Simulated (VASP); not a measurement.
# CrCo2O6 in VASP: single point with LDA+U

Aim: the single point of CrCo2O6 with LDA+U.

Everything below comes from runs of VASP 6.6.1. Logs are shortened: lines on timing, memory, paths and dates and some standing lists are left out, and cuts for length are marked.

## (1) The cell of the first run

The cell holds a slab with vacuum, 9 atoms: a = 2.847 Å, b = 7.622 Å, c = 16.899 Å, α = 90.00°, β = 90.00°, γ = 100.77°.

## (2) Single point, LDA+U, non-collinear spin, typed start

INCAR reads:

```
PREC     = Accurate       # precision mode
ENCUT    = 520            # plane-wave cutoff, eV
EDIFF    = 1E-6           # SCF threshold, eV
ISMEAR   = -1             # smearing method
SIGMA    = 0.02           # smearing width, eV
LREAL    = F              # projectors in reciprocal space
LASPH    = T              # aspherical terms in the spheres
NELM     = 150            # most SCF steps
ALGO     = Normal         # electronic algorithm
ISIF     = 2              # what is computed and relaxed
LWAVE    = F              # write WAVECAR
LCHARG   = F              # write CHGCAR
LNONCOLLINEAR= T              # non-collinear magnetism
MAGMOM   = 0.435 -1.039 1.122 -0.302 -0.228 -0.157 -0.119 -0.092 0.382 0 0 0 0 0 0 0 0 0 0 0 0 0 0 0 0 0 0 # initial moments
LORBIT   = 11             # projections on sites
LMAXMIX  = 4              # l up to which the mixer works
LDAU     = T              # DFT+U
LDAUTYPE = 2            
LDAUL    = 2 2 -1         # shell
LDAUU    = 1.75 1.75 0    # U, eV
LDAUJ    = 0 0 0        
LDAUPRINT= 1            
GGA      = CA             # functional
NBANDS   = 85             # bands
KPAR     = 4
```

KPOINTS reads:

```
regular mesh
0
Gamma
  5 5 1
```

POSCAR reads:

```
CrCo2O6
1.0
    2.8474460000      0.0000000000      0.0000000000
   -1.4237230000      7.4881040000      0.0000000000
    0.0000000000      0.0000000000     16.8985270000
Cr Co O
1 2 6
Direct
    0.1112840000      0.2225680000      0.5000000000
    0.4429260000      0.8858510000      0.5008180000
    0.7796420000      0.5592840000      0.4991820000
    0.9957950000      0.9915910000      0.4444620000
    0.6697080000      0.3394160000      0.4438260000
    0.5528600000      0.1057190000      0.5561740000
    0.2267720000      0.4535440000      0.5555380000
    0.3341650000      0.6683290000      0.4459950000
    0.8884030000      0.7768060000      0.5540050000
```

Potentials or basis: VASP PAW LDA potentials, release 64 (Cr_pv, Co, O).

Started as:

```console
cat potpaw_LDA.64/Cr_pv/POTCAR potpaw_LDA.64/Co/POTCAR potpaw_LDA.64/O/POTCAR > POTCAR
mpirun -np 4 vasp_ncl > vasp.out
```

OUTCAR:

```text
PREC = Accurate
   ENCUT = 520
   EDIFF = 1E-6
   ISMEAR = -1
   LREAL = F
   LASPH = T
   NELM = 150
   ISIF = 2
   LNONCOLLINEAR = T
   LORBIT = 11
   GGA = CA

 ion  position               nearest neighbor table
   1  0.111  0.223  0.500-   5 1.92   5 1.92   6 1.92   6 1.92   7 1.97   4 1.97   3 2.90   3 2.90
                             2 2.90   2 2.90
   2  0.443  0.886  0.501-   9 1.87   9 1.87   8 1.87   4 1.89   4 1.89   6 1.89   3 2.83   3 2.83
                             1 2.90   1 2.90
   3  0.780  0.559  0.499-   8 1.87   8 1.87   9 1.87   7 1.89   7 1.89   5 1.89   2 2.83   2 2.83
                             1 2.90   1 2.90
   4  0.996  0.992  0.444-   2 1.89   2 1.89   1 1.97
   5  0.670  0.339  0.444-   3 1.89   1 1.92   1 1.92
   6  0.553  0.106  0.556-   2 1.89   1 1.92   1 1.92
   7  0.227  0.454  0.556-   3 1.89   3 1.89   1 1.97
   8  0.334  0.668  0.446-   3 1.87   3 1.87   2 1.87
   9  0.888  0.777  0.554-   2 1.87   2 1.87   3 1.87

  LATTYP: Found a base centered orthorhombic cell.
 ALAT       =     2.8474460000
 B/A-ratio  =     5.2595230954
 C/A-ratio  =     5.9346259771

  Lattice vectors:

 A1 = (   1.4237230000,  -7.4881040000,   0.0000000000)
 A2 = (   1.4237230000,   7.4881040000,   0.0000000000)
 A3 = (   0.0000000000,   0.0000000000,  16.8985270000)

Analysis of symmetry for initial positions (statically):
=====================================================================
 Subroutine PRICEL returns:
 Original cell was already a primitive cell.

 Routine SETGRP: Setting up the symmetry group for a
 base centered orthorhombic supercell.

 Subroutine GETGRP returns: Found  4 space group operations
 (whereof  2 operations were pure point group operations)
 out of a pool of  8 trial point group operations.

The static configuration has the point symmetry C_1h.
 The point group associated with its full space group is C_2h.

Analysis of symmetry for dynamics (positions and initial velocities):
=====================================================================
 Subroutine PRICEL returns:
 Original cell was already a primitive cell.

 Routine SETGRP: Setting up the symmetry group for a
 base centered orthorhombic supercell.

 Subroutine GETGRP returns: Found  4 space group operations
 (whereof  2 operations were pure point group operations)
 out of a pool of  8 trial point group operations.

The dynamic configuration has the point symmetry C_1h.
 The point group associated with its full space group is C_2h.

Analysis of structural, dynamic, and magnetic symmetry:
=====================================================================
 Subroutine PRICEL returns:
 Original cell was already a primitive cell.

 Routine SETGRP: Setting up the symmetry group for a
 base centered orthorhombic supercell.

 Subroutine GETGRP returns: Found  1 space group operations
 (whereof  1 operations were pure point group operations)
 out of a pool of  8 trial point group operations.

The overall configuration has the point symmetry C_1 .

 Subroutine INISYM returns: Found  1 space group operations
 (whereof  1 operations are pure point group operations),
 and found     1 'primitive' translations

----------------------------------------------------------------------------------------

                                     Primitive cell

  volume of cell :     360.3099

[... 143 lines left out ...]

atom =   1  type =  1  l = 2

 onsite density matrix

spin component  1
[... 131 lines left out ...]
  o =  0.5028  v =  0.1899 -0.2372  0.0025 -0.2261  0.1982 -0.4298  0.4212 -0.0006  0.5086 -0.3505      0.0000  0.0848 -0.0016  0.0027 -0.0705  0.1099 -0.1391 -0.0000 -0.1289  0.1157
  o =  0.5029  v =  0.1681  0.2692 -0.0030 -0.2003 -0.2248 -0.3828 -0.4755  0.0004  0.4531  0.3959      0.0000 -0.0957  0.0014  0.0023  0.0799  0.0926  0.1496 -0.0001 -0.1087 -0.1245
  o =  0.5094  v =  0.0012 -0.0205  0.0002 -0.0015  0.0179 -0.0015 -0.0241 -0.0004  0.0020  0.0194      0.0000  0.6592  0.0008  0.0000 -0.5643  0.0009  0.3774  0.0049 -0.0011 -0.3206
  o =  0.5169  v =  0.5942 -0.0002 -0.0002 -0.7010  0.0003  0.2497  0.0001  0.0001 -0.2912  0.0000      0.0000 -0.0012  0.0001 -0.0017  0.0012 -0.0578  0.0011  0.0001  0.0715 -0.0012
  o =  0.7627  v =  0.0003 -0.0016  0.4030  0.0001 -0.0090 -0.0004  0.0172 -0.8455 -0.0006  0.0206      0.0000 -0.0044  0.1904  0.0001 -0.0073 -0.0003  0.0042 -0.2924 -0.0002  0.0059
  o =  0.8438  v = -0.0011  0.0002  0.0324 -0.0009 -0.0005  0.0023 -0.0018 -0.0326  0.0016 -0.0007      0.0000  0.0379 -0.8927  0.0003  0.0432  0.0001  0.0217 -0.4436  0.0001  0.0185
  o =  0.9080  v =  0.0057  0.0619 -0.0018  0.0051  0.0742 -0.0078 -0.2477 -0.0138 -0.0065 -0.2973      0.0000  0.2419  0.0114 -0.0002  0.2900 -0.0054 -0.5343 -0.0247 -0.0045 -0.6416
  o =  0.9142  v = -0.4894  0.0030 -0.0006 -0.4109  0.0035  0.5101 -0.0034 -0.0012  0.4302 -0.0042      0.0000 -0.0002  0.0025 -0.0007 -0.0000  0.2926 -0.0091  0.0005  0.2460 -0.0109
  o =  0.9395  v = -0.0023  0.5080  0.0493 -0.0018  0.5946  0.0020  0.2357  0.0251  0.0016  0.2759      0.0000  0.3132  0.0278 -0.0001  0.3673 -0.0064  0.0919  0.0155 -0.0054  0.1057
  o =  0.9440  v =  0.5858  0.0038 -0.0002  0.4985  0.0045  0.4222  0.0004 -0.0004  0.3599  0.0004      0.0000 -0.0014  0.0004 -0.0004 -0.0015  0.2410 -0.0018 -0.0000  0.2060 -0.0023

 number of electron      65.9999991 magnetization       0.4809744     -0.2088442      0.6435875

 Free energy of the ion-electron system (eV)
  ---------------------------------------------------
  ext. energy  EPLUGINS =         0.00000000
  ---------------------------------------------------
  free energy    TOTEN  =       -66.10036619 eV

  energy without entropy =      -66.09332944  energy(sigma->0) =      -66.09684781

 E-fermi :  -5.0264     XC(G=0):  -3.5651

 val. band max:       -5.0390810416   @ k =  -0.4000   0.4000   0.0000
 cond. band min:      -5.0246040831   @ k =  -0.4000   0.2000   0.0000
 fundamental gap:      0.0144769586
 Fermi energy:        -5.0263778075

 k-point     1 :       0.0000    0.0000    0.0000
  band No.  band energies     occupation
      1     -49.4656      1.00000
      2     -49.1947      1.00000
      3     -49.0729      1.00000
      4     -49.0291      1.00000
      5     -48.6454      1.00000
      6     -48.4358      1.00000
[... 1933 lines left out ...]
     77      -2.6934      0.00000
     78      -2.5773      0.00000

 [... further k-points ...]

 [bands above 78 left out]

------------------------ aborting loop because EDIFF is reached ----------------------------------------

  FORCE on cell =-STRESS in cart. coord.  units (eV):
  Direction    XX          YY          ZZ          XY          YZ          ZX
  --------------------------------------------------------------------------------------
  -------------------------------------------------------------------------------------
  Total      -12.2129293    -13.4883991     -6.2577003      0.0007869     -0.5873587     -0.0009768
  in kB      -54.3067999    -59.9783862    -27.8258942      0.0034992     -2.6117872     -0.0043433
  external PRESSURE =     -47.3703601 kB  Pullay stress =       0.0000000 kB

 VOLUME and BASIS-vectors are now :
 -----------------------------------------------------------------------------
  energy-cutoff  :      520.00
  volume of cell :      360.31
      direct lattice vectors                 reciprocal lattice vectors
     2.847446000  0.000000000  0.000000000     0.351191910  0.066772577  0.000000000
    -1.423723000  7.488104000  0.000000000     0.000000000  0.133545154  0.000000000
     0.000000000  0.000000000 16.898527000     0.000000000  0.000000000  0.059176755

 POSITION                                       TOTAL-FORCE (eV/Angst)
 -----------------------------------------------------------------------------------
     -0.00000      1.66661      8.44926        -0.000254      0.000139     -0.000192
      0.00000      6.63334      8.46309        -0.000802     -0.804186     -0.262961
      1.42372      4.18798      8.43544         0.000928      0.804966      0.263361
      1.42372      7.42514      7.51075         0.001130      1.086909      1.164821
      1.42372      2.54158      7.50001        -0.000334     -0.883965      1.068708
      1.42372      0.79163      9.39852        -0.000047      0.882876     -1.067412
     -0.00000      3.39618      9.38777        -0.000701     -1.086943     -1.166633
      0.00000      5.00452      7.53666        -0.000292      0.109081      1.020651
      1.42372      5.81680      9.36187         0.000372     -0.108877     -1.020343
 -----------------------------------------------------------------------------------
    total drift:                                0.000924      0.000694      0.000500

  FREE ENERGIE OF THE ION-ELECTRON SYSTEM (eV)
  ---------------------------------------------------
  free  energy   TOTEN  =       -66.1003661909 eV

  energy  without entropy=      -66.0933294351  energy(sigma->0) =      -66.09684781

 total charge

# of ion       s       p       d       tot
------------------------------------------
    1        0.374   6.447   3.968  10.789
    2        0.456   0.719   7.308   8.484
    3        0.456   0.719   7.307   8.483
    4        1.572   3.335   0.000   4.907
    5        1.572   3.360   0.000   4.932
    6        1.572   3.360   0.000   4.932
    7        1.572   3.335   0.000   4.907
    8        1.574   3.323   0.000   4.897
    9        1.574   3.323   0.000   4.897
--------------------------------------------------
tot         10.722  27.922  18.584  57.227

 magnetization (x)

# of ion       s       p       d       tot
------------------------------------------
    1        0.002   0.003   0.183   0.188
    2        0.001   0.003   0.114   0.118
    3        0.001   0.003   0.130   0.134
    4        0.000   0.004   0.000   0.004
    5        0.000  -0.007   0.000  -0.007
    6        0.000  -0.007   0.000  -0.007
    7        0.000   0.005   0.000   0.006
    8        0.001   0.020   0.000   0.021
    9        0.001   0.019   0.000   0.020
--------------------------------------------------
tot          0.006   0.044   0.427   0.477

 magnetization (y)

# of ion       s       p       d       tot
------------------------------------------
    1       -0.003  -0.001  -0.245  -0.249
    2        0.000  -0.000   0.015   0.015
    3        0.000  -0.001   0.001   0.001
    4       -0.000   0.013   0.000   0.013
    5       -0.000   0.012   0.000   0.012
    6       -0.000   0.012   0.000   0.012
    7       -0.000   0.012   0.000   0.012
    8       -0.000  -0.006   0.000  -0.006
    9       -0.000  -0.005   0.000  -0.005
--------------------------------------------------
tot         -0.003   0.035  -0.229  -0.197

 magnetization (z)

# of ion       s       p       d       tot
------------------------------------------
    1        0.006   0.003   0.416   0.425
    2        0.001   0.003   0.111   0.114
    3        0.001   0.003   0.090   0.093
    4        0.000  -0.008   0.000  -0.007
    5        0.000  -0.019   0.000  -0.019
    6        0.000  -0.019   0.000  -0.018
    7        0.000  -0.009   0.000  -0.009
    8        0.000   0.023   0.000   0.024
    9        0.001   0.025   0.000   0.025
--------------------------------------------------
tot          0.009   0.002   0.616   0.628
```

It took 49 min on 4 MPI ranks of AMD EPYC 9R45 (Zen 5), shared host; peak memory 1.8 GiB.

What came out:

```yaml
Free_energy: -66.1004 eV
Largest_force: 1.595 eV/Å
Band_gap_on_the_k_mesh: zero (bands 66 and 67 overlap by 0.20 eV)
Net_moment: 0.83 μB per cell
Valence_electrons_inside_the_program's_atomic_spheres: Cr 10.79; Co 8.48; O 4.91, 4.93, 4.90 (each value once)
```

Forces on the atoms (eV/Å):
```
Cr   0.000  0.000  0.000
Co  -0.001 -0.804 -0.263
Co   0.001  0.805  0.263
O    0.001  1.087  1.165
O    0.000 -0.884  1.069
O    0.000  0.883 -1.067
O   -0.001 -1.087 -1.167
O    0.000  0.109  1.021
O    0.000 -0.109 -1.020
```

Moments on the atoms (μB; x, y, z):
```
Cr   0.19 -0.25  0.42
Co   0.12  0.01  0.11
Co   0.13  0.00  0.09
O    0.00  0.01 -0.01
O   -0.01  0.01 -0.02
O   -0.01  0.01 -0.02
O    0.01  0.01 -0.01
O    0.02 -0.01  0.02
O    0.02 -0.01  0.03
```

Caveat: the k points lie up to 0.45 Å⁻¹ apart; there is no dipole correction, which matters where the two faces differ.
